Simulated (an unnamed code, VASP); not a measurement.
# Two plane-wave programs on CuSb

```
Cu Sb
1.0
     2.91370    2.13533    0.00000
     2.91370   -2.13533    0.00000
     1.05364    0.00000   -6.30987
Cu Sb
2 2
Direct
  0.50000 0.00000 0.00000
  0.00000 0.50000 0.50000
  0.91600 0.08400 0.25000
  0.08400 0.91600 0.75000
```

The cell was built by a generator and needn't be a form met in nature.

Alike in both runs: task single point; functional r2SCAN; k mesh 5 × 5 × 3; occupations fermi-dirac, width 0.1131 eV; no spin polarisation.

|  | VASP | unnamed code |
| --- | --- | --- |
| version | VASP 6.6.1 | unnamed code |
| potentials or method | VASP PAW PBE potentials, release 64 (Cu, Sb) | PAW plane waves |
| plane-wave cutoff (eV) | 520 | 500 |
| valence electrons in the cell | 32 | 68 |

```tsv
	VASP	unnamed code	unnamed code less VASP
gap on the k mesh at the Fermi level (eV)	none	none	-
pressure (GPa)	15.9	15.9	-0.02
largest component of the traceless stress (GPa)	4.28	4.23	-0.050
rms of the force components (eV/Å)	0.251	0.248	-0.0032
```

Atom by atom the forces differ by 0.003 eV/Å (rms over components). A gap of «none» marks a metal or a gap that the smearing closes. The two sets of potentials don't hold the same shells in valence.

Caveats: the k mesh is coarse (spacing up to 0.37 Å⁻¹), so the values aren't converged; so large a pressure means that the cell lies far from this level's equilibrium, or that cutoff or potentials fall short (VASP); the potentials were made for another functional, which shifts forces and pressure (VASP). The runs have no spin-orbit coupling, so splittings on Sb are missing.

Cost of the runs:

|  | VASP | unnamed code |
| --- | --- | --- |
| wall time | not given | 24 s |
| run on | 1 core | 1 thread |
| processor | AMD EPYC 7R13 (Zen 3) | Arm Neoverse V1 |
| launch command | `mpirun -np 1 vasp_std > vasp.out` | `dft run input.yaml --threads 1 --pin off --max-ram 2560MiB --backend cpu --events-out ev --progress --plain --runs-dir out` |

Each time is that of a single run on a shared host, so it is rough. A time includes anything else that the run computed. The unnamed code was a development build. These times show the scale of the cost.
